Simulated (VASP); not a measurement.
These are PBE GGA, VASP's PBE PAW potentials (set 64) (plane waves; VASP) values and carry that method's errors.

A VASP calculation is set up with these files.

### KPOINTS
```
Automatic mesh
0
Gamma
6 6 6
0 0 0
```

**INCAR**
```
SYSTEM  =  KI
PREC  =  Accurate; ENCUT  =  480; LREAL  =  .FALSE.
LASPH  =  .TRUE.
EDIFF  =  1E-7; NELM  =  100; ALGO  =  Normal
LMAXMIX  =  4
ISMEAR  =  0; SIGMA  =  0.05
GGA  =  PE
ISIF  =  2
LWAVE  =  .FALSE.; LCHARG  =  .FALSE.
```

### POSCAR
```
KI
1
    0.0000000000     3.6110566537     3.6110566537
    3.5930911977     0.0179654560     3.5930911977
    3.5930911977     3.5930911977     0.0179654560
K I
1 1
Direct
  0.0000000000   0.0000000000   0.0000000000
  0.5000000000   0.5000000000   0.5000000000
```

POTCAR, in this order: K_sv I (PBE.64 set). Program: vasp_std.

Output

**OUTCAR**
```
 ion  position               nearest neighbor table
   1  0.000  0.000  0.000-   2 3.59   2 3.59   2 3.59   2 3.59   2 3.59   2 3.59
   2  0.500  0.500  0.500-   1 3.59   1 3.59   1 3.59   1 3.59   1 3.59   1 3.59
  LATTYP: Found a body centered orthorhombic cell.
 ALAT       =     5.0559913111
 B/A-ratio  =     1.0100502513
 C/A-ratio  =     1.4213201632
 Subroutine PRICEL returns:
 Original cell was already a primitive cell.
 Subroutine GETGRP returns: Found  8 space group operations
The static configuration has the point symmetry D_2h.
The dynamic configuration has the point symmetry D_2h.
 Subroutine INISYM returns: Found  8 space group operations
 Subroutine IBZKPT returns following result:
 Found     46 irreducible k-points:

 Following reciprocal coordinates:
            Coordinates               Weight
  0.000000  0.000000  0.000000      1.000000
  0.166667  0.000000  0.000000      4.000000
  0.333333 -0.000000 -0.000000      4.000000
  0.500000 -0.000000 -0.000000      2.000000
  0.000000  0.166667  0.000000      4.000000
  0.166667  0.166667  0.000000      4.000000
  0.333333  0.166667  0.000000      8.000000
  0.500000  0.166667 -0.000000      8.000000
 -0.333333  0.166667 -0.000000      8.000000
 -0.166667  0.166667  0.000000      8.000000
  0.000000  0.333333  0.000000      4.000000
  0.166667  0.333333  0.000000      8.000000
  0.333333  0.333333  0.000000      4.000000
  0.500000  0.333333  0.000000      8.000000
 -0.333333  0.333333  0.000000      8.000000
 -0.166667  0.333333 -0.000000      8.000000
  0.000000  0.500000  0.000000      2.000000
  0.166667  0.500000  0.000000      8.000000
  0.333333  0.500000  0.000000      8.000000
  0.500000  0.500000  0.000000      2.000000
  0.000000  0.166667  0.166667      2.000000
  0.333333  0.166667  0.166667      2.000000
  0.500000  0.166667  0.166667      4.000000
 -0.333333  0.166667  0.166667      4.000000
 -0.166667  0.166667  0.166667      4.000000
  0.000000  0.333333  0.166667      4.000000
  0.500000  0.333333  0.166667      4.000000
 -0.333333  0.333333  0.166667      8.000000
 -0.166667  0.333333  0.166667      8.000000
  0.000000  0.500000  0.166667      4.000000
  0.333333  0.500000  0.166667      8.000000
 -0.333333  0.500000  0.166667      4.000000
 -0.166667  0.500000  0.166667      8.000000
  0.000000 -0.333333  0.166667      4.000000
  0.333333 -0.333333  0.166667      4.000000
  0.500000 -0.333333  0.166667      4.000000
 -0.166667 -0.333333  0.166667      4.000000
  0.000000 -0.166667  0.166667      2.000000
  0.500000 -0.166667  0.166667      4.000000
  0.000000  0.333333  0.333333      2.000000
   k-points           NKPTS =     46   k-points in BZ     NKDIM =     46   number of bands    NBANDS=     12
   number of dos      NEDOS =    301   number of ions     NIONS =      2
   total plane-waves  NPLWV =  46656
   dimension x,y,z NGX =    36 NGY =   36 NGZ =   36
   dimension x,y,z NGXF=    72 NGYF=   72 NGZF=   72
   ions per type =               1   1
   PREC   = accura    normal or accurate (medium, high low for compatibility)
   ISTART =      0    job   : 0-new  1-cont  2-samecut
   ICHARG =      2    charge: 1-file 2-atom 10-const
   ISPIN  =      1    spin polarized calculation?
   LNONCOLLINEAR =      F non collinear calculations
   LSORBIT =      F    spin-orbit coupling
   INIWAV =      1    electr: 0-lowe 1-rand  2-diag
   ENCUT  =  480.0 eV  35.28 Ry    5.94 a.u.   9.12  9.08  9.08*2*pi/ulx,y,z
   NELM   =    100;   NELMIN=  2; NELMDL= -5     # of ELM steps
   EDIFF  = 0.1E-06   stopping-criterion for ELM
   LREAL  =      F    real-space projection
...
```

### OSZICAR
```
       N       E                     dE             d eps       ncg     rms          rms(c)
DAV:   1     0.903852596275E+02    0.90385E+02   -0.62735E+03  1104   0.106E+03
DAV:   2     0.703836808835E+00   -0.89681E+02   -0.83500E+02  1312   0.237E+02
DAV:   3    -0.533203564068E+01   -0.60359E+01   -0.60046E+01  1436   0.572E+01
DAV:   4    -0.565437388119E+01   -0.32234E+00   -0.32197E+00  2096   0.118E+01
DAV:   5    -0.565526677141E+01   -0.89289E-03   -0.89287E-03  1404   0.683E-01    0.279E+00
DAV:   6    -0.556398566708E+01    0.91281E-01   -0.13256E-01  1356   0.219E+00    0.203E+00
DAV:   7    -0.555796488060E+01    0.60208E-02   -0.13671E-01  1376   0.204E+00    0.801E-01
DAV:   8    -0.556414579584E+01   -0.61809E-02   -0.14631E-02  1480   0.878E-01    0.107E-01
DAV:   9    -0.556471686225E+01   -0.57107E-03   -0.11918E-03  1428   0.217E-01    0.674E-02
DAV:  10    -0.556489651811E+01   -0.17966E-03   -0.18806E-04  1348   0.964E-02    0.174E-02
DAV:  11    -0.556491210662E+01   -0.15589E-04   -0.33904E-05  1396   0.363E-02    0.125E-02
DAV:  12    -0.556491358130E+01   -0.14747E-05   -0.44804E-06  1304   0.166E-02    0.103E-02
DAV:  13    -0.556491401470E+01   -0.43340E-06   -0.12421E-06  1416   0.672E-03    0.315E-03
DAV:  14    -0.556491387270E+01    0.14199E-06   -0.59999E-08  1000   0.216E-03    0.319E-04
DAV:  15    -0.556491390083E+01   -0.28131E-07   -0.10855E-08   960   0.990E-04
   1 F= -.55649139E+01 E0= -.55649139E+01  d E =-.125151E-10
```

### OUTCAR
```
------------------------ aborting loop because EDIFF is reached ----------------------------------------
  FORCE on cell =-STRESS in cart. coord.  units (eV):
  Direction    XX          YY          ZZ          XY          YZ          ZX
  --------------------------------------------------------------------------------------
  Total        0.0014369      0.0017422      0.0017422      0.0000000     -0.0217191      0.0000000
  in kB        0.0248152      0.0300873      0.0300873      0.0000000     -0.3750832      0.0000000
  external PRESSURE =       0.0283299 kB  Pullay stress =       0.0000000 kB
  volume of cell :       92.77
      direct lattice vectors                 reciprocal lattice vectors
     0.000000000  3.611056654  3.611056654    -0.139155945  0.138463627  0.138463627
     3.593091198  0.017965456  3.593091198     0.139155945 -0.139855221  0.139855221
     3.593091198  3.593091198  0.017965456     0.139155945  0.139855221 -0.139855221
  FREE ENERGIE OF THE ION-ELECTRON SYSTEM (eV)
  ---------------------------------------------------
  free  energy   TOTEN  =        -5.5649139008 eV

  energy  without entropy=       -5.5649139008  energy(sigma->0) =       -5.56491390
```
(Selected blocks of OUTCAR.)

The compound is KI in the rock salt structure. This cell was strained or had an atom moved on purpose.
